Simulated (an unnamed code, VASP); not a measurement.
# Cross-check of CrO2 (1T-CrO2 monolayer) between VASP and the unnamed code, part 2 of 2

Aim: how closely do two programs agree when they are given the same cell, functional and k mesh? Of the first pair: The structure shown is the start of the unnamed-code relaxation below; VASP solves that cell, so the two are compared at the walk's first step.

VASP 6.6.1 and the unnamed code.

So far: Starting point; the unnamed code: relaxation, PBE with D3(BJ).

### 3. VASP: single point, PBE with D3(BJ), start cell, pair 1

Level of this step: PBE with D3(BJ), spin-polarised from a ferromagnetic start; plane waves and PAW (O, Cr_pv) (VASP).

The same cell, functional, mesh and smearing now go to VASP, with its own data sets.

Lines of VASP's logs that name or quote its potential files are left out.

The input, INCAR:

```
SYSTEM = CrO2
PREC = Accurate
ENCUT = 520
EDIFF = 1E-06
NELM = 200
ISMEAR = -1
SIGMA = 0.05
LREAL = .FALSE.
ALGO = Normal
GGA = PE
IVDW = 12
NBANDS = 20
ISPIN = 2
MAGMOM = -0.05 -0.05 1.73
LASPH = .TRUE.
LMAXMIX = 4
LORBIT = 11
LWAVE = .FALSE.
LCHARG = .FALSE.
ISIF = 2
LDIPOL = .TRUE.
IDIPOL = 3
DIPOL = 0.5 0.5 0.5
LVHAR = .TRUE.
GGA_COMPAT = .FALSE.
NELMDL = -8
```

The input, POSCAR:

```
CrO2
1.0
    2.7837530000      0.0000000000      0.0000000000
   -1.3918770000      2.4108010000      0.0000000000
    0.0000000000      0.0000000000     35.2407170000
O Cr
2 1
Direct
    0.6666668370      0.3333331951      0.4696272213
    0.3333335222      0.6666668049      0.5303727787
    0.0000000000      0.0000000000      0.5000000142
```

The input, KPOINTS:

```
Automatic mesh
0
Gamma
12 12 1
0 0 0
```

PAW data sets: O and Cr_pv (PBE family, release 64).

The run is started by

```console
mpirun -np 1 vasp_std
```

Numbers of over 12 decimals in the logs are rounded to 6 here.

The program printed:

```text
[banner, memory and clock lines left out]
running    1 mpi-ranks, on    1 nodes
 distrk:  each k-point on    1 cores,    1 groups
 distr:  one band on    1 cores,    1 groups

 POSCAR found type information on POSCAR O Cr
 POSCAR found :  2 types and       3 ions
 LDA part: xc-table for (Slater+PW92), standard interpolation
 POSCAR, INCAR and KPOINTS ok, starting setup
 FFT: planning ... GRIDC
 FFT: planning ... GRID_SOFT
 FFT: planning ... GRID
 WAVECAR not read
 entering main loop
       N       E                     dE             d eps       ncg     rms          rms(c)
DAV:   1     0.199102598093E+03    0.19910E+03   -0.11544E+04  1912   0.890E+02
DAV:   2    -0.595438374970E+01   -0.20506E+03   -0.19822E+03  2052   0.251E+02
DAV:   3    -0.317934518822E+02   -0.25839E+02   -0.25518E+02  1796   0.914E+01
DAV:   4    -0.322725031833E+02   -0.47905E+00   -0.47819E+00  1896   0.141E+01
DAV:   5    -0.322816754401E+02   -0.91723E-02   -0.91713E-02  2156   0.169E+00
DAV:   6    -0.322817830815E+02   -0.10764E-03   -0.10622E-03  2012   0.161E-01
DAV:   7    -0.322817864898E+02   -0.34083E-05   -0.34053E-05  2112   0.216E-02
DAV:   8    -0.322817865136E+02   -0.23814E-07   -0.24245E-07  1440   0.196E-03    0.288E+01
DAV:   9    -0.328887697413E+02   -0.60698E+00   -0.14233E+02  2004   0.845E+01    0.386E+01
DAV:  10    -0.264371850319E+02    0.64516E+01   -0.15765E+02  1772   0.971E+01    0.139E+01
DAV:  11    -0.237421376498E+02    0.26950E+01   -0.74151E+00  1768   0.245E+01    0.554E+00
DAV:  12    -0.240323751756E+02   -0.29024E+00   -0.87426E-01  1864   0.675E+00    0.396E+00
DAV:  13    -0.241807477874E+02   -0.14837E+00   -0.95693E-02  1912   0.205E+00    0.314E+00
DAV:  14    -0.242635879724E+02   -0.82840E-01   -0.36338E-01  1784   0.410E+00    0.166E+00
[...]
DAV:  32    -0.244893132857E+02   -0.19465E-03   -0.50693E-06  1436   0.170E-02    0.345E-03
DAV:  33    -0.244893516504E+02   -0.38365E-04   -0.47024E-07  1248   0.565E-03    0.151E-03
DAV:  34    -0.244893717007E+02   -0.20050E-04   -0.11637E-07  1088   0.253E-03    0.861E-04
DAV:  35    -0.244893798318E+02   -0.81311E-05   -0.99182E-08  1172   0.223E-03    0.339E-04
DAV:  36    -0.244893825230E+02   -0.26912E-05   -0.28233E-08  1152   0.119E-03    0.470E-04
DAV:  37    -0.244893854080E+02   -0.28850E-05   -0.42161E-08  1112   0.113E-03    0.294E-04
DAV:  38    -0.244893866859E+02   -0.12779E-05   -0.21607E-08  1068   0.908E-04    0.142E-04
DAV:  39    -0.244893867432E+02   -0.57312E-07   -0.11426E-08  1008   0.720E-04
   1 F= -.24823310E+02 E0= -.24815527E+02  d E =-.155670E-01  mag=     2.0000
```

OUTCAR, selected parts (step 3):

```text
ion  position               nearest neighbor table
   1  0.667  0.333  0.470-   3 1.93   3 1.93   3 1.93
   2  0.333  0.667  0.530-   3 1.93   3 1.93   3 1.93
   3  0.000  0.000  0.500-   2 1.93   1 1.93   2 1.93   2 1.93   1 1.93   1 1.93

  LATTYP: Found a hexagonal cell.
 ALAT       =     2.7837530000
 C/A-ratio  =    12.6594266805

 Subroutine GETGRP returns: Found 12 space group operations
 (whereof 12 operations were pure point group operations)

The static configuration has the point symmetry D_3d.

 Found     19 irreducible k-points:

   k-points           NKPTS =     19   k-points in BZ     NKDIM =     19   number of bands    NBANDS=     20

   dimension x,y,z NGX =    24 NGY =   24 NGZ =  270
   dimension x,y,z NGXF=    48 NGYF=   48 NGZF=  540

   ENCUT  =  520.0 eV  38.22 Ry    6.18 a.u.   5.18  5.18 65.52*2*pi/ulx,y,z

   NELECT =      24.0000    total number of electrons

 k-points in reciprocal lattice and weights: Automatic mesh
   0.00000000  0.00000000  0.00000000       0.007
   0.08333333  0.00000000  0.00000000       0.042
   0.16666667  0.00000000  0.00000000       0.042
   0.25000000  0.00000000  0.00000000       0.042
   0.33333333  0.00000000  0.00000000       0.042
   0.41666667  0.00000000  0.00000000       0.042
   0.50000000  0.00000000  0.00000000       0.021
   0.08333333  0.08333333  0.00000000       0.042
   0.16666667  0.08333333  0.00000000       0.083
[...]
0.33333333  0.25000000  0.00000000       0.083
   0.33333333  0.33333333  0.00000000       0.014

 dipolmoment           0.000000      0.000000     -0.000003 electrons x Angstroem

 average (electrostatic) potential at core
       1 -81.2091       2 -81.2091       3 -83.2754

 E-fermi :  -5.7268

 spin component 1
 k-point     1 :       0.0000    0.0000    0.0000
  band No.  band energies     occupation
    ...
      9      -8.0851      1.00000
     10      -7.2709      1.00000
     11      -7.2709      1.00000
     12      -7.1704      1.00000
     13      -7.1704      1.00000
     14      -5.4935      0.00933
     15      -2.5328      0.00000
     16      -2.5328      0.00000
     17      -0.9334      0.00000
     18       0.7461      0.00000
    ...

 k-point     2 :       0.0833    0.0000    0.0000
  band No.  band energies     occupation
    ...
      9      -8.0528      1.00000
     10      -7.8852      1.00000
     11      -7.8255      1.00000
     12      -6.7929      1.00000
     13      -6.6399      1.00000
     14      -5.4558      0.00441
     15      -2.7330      0.00000
     16      -2.5651      0.00000
     17      -0.9329      0.00000
     18       0.9842      0.00000
    ...

 k-point     3 :       0.1667    0.0000    0.0000
  band No.  band energies     occupation
    ...
      9      -9.1125      1.00000
     10      -8.3435      1.00000
     11      -7.5895      1.00000
     12      -6.6598      1.00000
     13      -6.1922      0.99991
     14      -5.3951      0.00131
     15      -3.1192      0.00000
     16      -2.6290      0.00000
     17      -0.9321      0.00000
     18       1.6222      0.00000
    ...

 k-point     4 :       0.2500    0.0000    0.0000
  band No.  band energies     occupation
    ...
      9     -10.1491      1.00000
     10      -8.6547      1.00000
     11      -7.5738      1.00000
     12      -6.6588      1.00000
     13      -5.9625      0.99111
     14      -5.3928      0.00125
     15      -3.2714      0.00000
     16      -2.6558      0.00000
     17      -0.9317      0.00000
     18       2.5481      0.00000
    ...

 k-point     5 :       0.3333    0.0000    0.0000
  band No.  band energies     occupation
    ...
      9     -10.2465      1.00000
     10      -8.6627      1.00000
     11      -7.9528      1.00000
     12      -6.7167      1.00000
     13      -5.9634      0.99128
     14      -5.4666      0.00546
     15      -3.0514      0.00000
     16      -2.6151      0.00000
     17      -0.9316      0.00000
     18       3.6797      0.00000
    ...

 k-point     6 :       0.4167    0.0000    0.0000
  band No.  band energies     occupation
    ...
      9      -9.9796      1.00000
     10      -8.4794      1.00000
     11      -8.3111      1.00000
     12      -6.8389      1.00000
     13      -6.0913      0.99932
     14      -5.5533      0.03016
     15      -2.7351      0.00000
     16      -2.5493      0.00000
     17      -0.9316      0.00000
     18       4.7129      0.00000
    ...

 Edisp (eV)   -0.33392

  Total       1.21093     1.21093    -2.66570    -0.00000     0.00000     0.00000
  in kB       8.20335     8.20335   -18.05863    -0.00000     0.00000     0.00000
  external pressure =       -0.55 kB  Pullay stress =        0.00 kB

  energy-cutoff  :      520.00
  volume of cell :      236.50
      direct lattice vectors                 reciprocal lattice vectors
     2.783753000  0.000000000  0.000000000     0.359227273  0.207400022  0.000000000
    -1.391877000  2.410801000  0.000000000     0.000000000  0.414799894  0.000000000
     0.000000000  0.000000000 35.240717000     0.000000000  0.000000000  0.028376267

 POSITION                                       TOTAL-FORCE (eV/Angst)
 -----------------------------------------------------------------------------------
      1.39188      0.80360     16.55000         0.000000     -0.000000      1.220126
      0.00000      1.60720     18.69072        -0.000000      0.000000     -1.220126
      0.00000      0.00000     17.62036         0.000000     -0.000000      0.000000
 -----------------------------------------------------------------------------------
    total drift:                               -0.001107     -0.000000     -0.000901

  FREE ENERGIE OF THE ION-ELECTRON SYSTEM (eV)
  ---------------------------------------------------
  free  energy   TOTEN  =       -24.8233101252 eV

  energy  without entropy=      -24.8077430987  energy(sigma->0) =      -24.81552661

 vacuum level on the upper side and lower side of the slab         1.536         1.536

 total charge
# of ion       s       p       d       tot
------------------------------------------
    1        1.586   3.393   0.000   4.979
    2        1.586   3.393   0.000   4.979
    3        0.359   6.460   4.085  10.904
--------------------------------------------------
tot          3.532  13.246   4.085  20.863

 magnetization (x)
# of ion       s       p       d       tot
------------------------------------------
    1        0.001  -0.017   0.000  -0.016
    2        0.001  -0.017   0.000  -0.016
    3        0.021   0.020   1.936   1.977
--------------------------------------------------
tot          0.023  -0.015   1.936   1.945

[... 6 further parts left out ...]
```

The cell holds one magnetic atom, so no antiferromagnetic order fits into it.

### 4. Comparison

Known differences besides the potentials themselves: VASP starts from the moments at which the unnamed code ended; the unnamed code cuts the interaction across the vacuum, VASP repeats the sheet with a dipole correction (LDIPOL); the data sets hold 26 valence electrons in the unnamed code (on its PAW soft_1 files) and 24 in VASP; the cutoff is 420 eV in the unnamed code and 520 eV in VASP. Total energies have different zeros and are not compared.

Forces (eV/Å; atoms numbered as in POSCAR):

| atom | unnamed code x, y, z | VASP x, y, z |
| --- | --- | --- |
| O1 | 0.000, 0.000, 1.292 | 0.000, 0.000, 1.220 |
| O2 | 0.000, 0.000, -1.292 | 0.000, 0.000, -1.220 |
| Cr3 | 0.000, 0.000, 0.000 | 0.000, 0.000, 0.000 |

The forces differ by 34 meV/Å r.m.s., which is 5.9 % of the r.m.s. force of 0.575 eV/Å (both taken over all components). Moments aren't recorded for both runs of this pair, so they may hold unlike magnetic states. Where the cell holds vacuum, a pressure given here is an average over it and none of the material.

### 5. The unnamed code: relaxation, PBE with D3(BJ)

This run makes the geometry at which the two programs are then compared.

The structure compared here is the end of the unnamed-code relaxation.

This is the run of step 2 again, met here at its other cell.

### 6. VASP: single point, PBE with D3(BJ), relaxed cell, pair 2

The same cell, functional, mesh and smearing now go to VASP, with its own data sets.

INCAR is that of step 3.

The input, POSCAR:

```
CrO2
1.0
    2.8824420164      0.0000000000      0.0000000000
   -1.4412210082      2.4962680111      0.0000000000
    0.0000000000      0.0000000000     35.2407170856
O Cr
2 1
Direct
    0.6666666667      0.3333333333      0.4729683650
    0.3333333333      0.6666666667      0.5270316350
    0.0000000000      0.0000000000      0.5000000000
```

KPOINTS is that of step 3.

The run is started by

```console
mpirun -np 1 vasp_std
```

The program printed:

```text
[... set-up lines as in an earlier step ...]
 entering main loop
       N       E                     dE             d eps       ncg     rms          rms(c)
DAV:   1     0.198793018151E+03    0.19879E+03   -0.11307E+04  1912   0.873E+02
DAV:   2    -0.889360271025E+01   -0.20769E+03   -0.20094E+03  2164   0.248E+02
DAV:   3    -0.320120545816E+02   -0.23118E+02   -0.22967E+02  1748   0.884E+01
DAV:   4    -0.324034912750E+02   -0.39144E+00   -0.39074E+00  1896   0.130E+01
[...]
DAV:  35    -0.246959187400E+02   -0.44922E-05   -0.90294E-08  1148   0.210E-03    0.512E-04
DAV:  36    -0.246959200183E+02   -0.12782E-05   -0.21583E-08  1116   0.853E-04    0.352E-04
DAV:  37    -0.246959205880E+02   -0.56974E-06   -0.88184E-09   996   0.430E-04
   1 F= -.25010599E+02 E0= -.25003668E+02  d E =-.138605E-01  mag=     2.0000
```

OUTCAR, selected parts (step 6):

```text
 Edisp (eV)   -0.31468

  Total       0.19694     0.19694     0.07318     0.00000     0.00000    -0.00000
  in kB       1.24435     1.24435     0.46239     0.00000     0.00000    -0.00000
  external pressure =        0.98 kB  Pullay stress =        0.00 kB

 POSITION                                       TOTAL-FORCE (eV/Angst)
 -----------------------------------------------------------------------------------
      1.44122      0.83209     16.66774        -0.000000     -0.000000     -0.066261
     -0.00000      1.66418     18.57297        -0.000000      0.000000      0.066261
      0.00000      0.00000     17.62036         0.000000      0.000000      0.000000
 -----------------------------------------------------------------------------------
    total drift:                                0.000000     -0.000000      0.000000

  FREE ENERGIE OF THE ION-ELECTRON SYSTEM (eV)
  ---------------------------------------------------
  free  energy   TOTEN  =       -25.0105986873 eV

  energy  without entropy=      -24.9967381573  energy(sigma->0) =      -25.00366842

 magnetization (x)
# of ion       s       p       d       tot
------------------------------------------
    1        0.000  -0.056   0.000  -0.056
    2        0.000  -0.056   0.000  -0.056
    3        0.027   0.020   2.018   2.065
--------------------------------------------------
tot          0.028  -0.092   2.018   1.953

[... 1 part as in an earlier step ...]

[... 2 further parts left out ...]
[key lines of the parts left out:]
E-fermi :  -5.6418
```

### 7. Differences

What differs besides the data sets and the points named for the pairs above, as far as they apply: the data sets hold 26 valence electrons in the unnamed code (on its PAW soft_1 files) and 24 in VASP; site moments are counted in spheres of each program's own size. Total energies have different zeros and are not compared.

The two programs side by side:

| quantity | unnamed code | VASP | difference |
| --- | --- | --- | --- |
| total moment (μB) | 2.00 | 2.00 | 0.00 |
| moment on Cr3 (μB) | 1.73 | 2.06 | -0.33 |
| moment on O1 (μB) | -0.05 | -0.06 | +0.01 |
| moment on O2 (μB) | -0.05 | -0.06 | +0.01 |

Forces (eV/Å; atoms numbered as in POSCAR):

| atom | unnamed code x, y, z | VASP x, y, z |
| --- | --- | --- |
| O1 | 0.000, 0.000, 0.000 | 0.000, 0.000, -0.066 |
| O2 | 0.000, 0.000, 0.000 | 0.000, 0.000, 0.066 |
| Cr3 | 0.000, 0.000, 0.000 | 0.000, 0.000, 0.000 |

The forces differ by 31 meV/Å r.m.s., where the r.m.s. force is 0.000 eV/Å in the unnamed code and 0.031 eV/Å in VASP: the atoms lie near their places of rest in the unnamed code, so a percentage would say little (all taken over all components). Where the cell holds vacuum, a pressure given here is an average over it and none of the material.

### 8. Outcome

```json
{
 "r.m.s. force difference (single point, PBE with D3(BJ), start cell, pair 1)": "5.9 % of the r.m.s. force",
 "r.m.s. force difference (single point, PBE with D3(BJ), relaxed cell, pair 2)": "31 meV/Å"
}
```

In words: The r.m.s. force difference is 31 meV/Å (single point, PBE with D3(BJ), relaxed cell, pair 2), beyond the 12 meV/Å picked in this series as the mark of a large difference. The data sets hold unlike numbers of valence electrons (26 in the unnamed code and 24 in VASP), so part of the differences may come from the potentials. What causes the difference of the single point, PBE with D3(BJ), start cell, pair 1 pair stays open here. What causes the difference of the single point, PBE with D3(BJ), relaxed cell, pair 2 pair stays open here. Such differences can come from data sets, numerical settings and the points named under the comparisons, not from the functional's error against experiment.

[Lines on the potential files, build, host, timing and source positions are cut from VASP's logs without a mark.]

[Logs are printed without paths, hosts, clocks, repeated set-up lines and the standing remarks that a program may print on its own settings, such as how far it seeks lower states.]

[Hosts, paths, dates, database ids (printed as entryN), source tags and the programs' standing remarks are cut or masked in the printed files.]

[VASP runs that did not converge can be left out without a line of their own.]
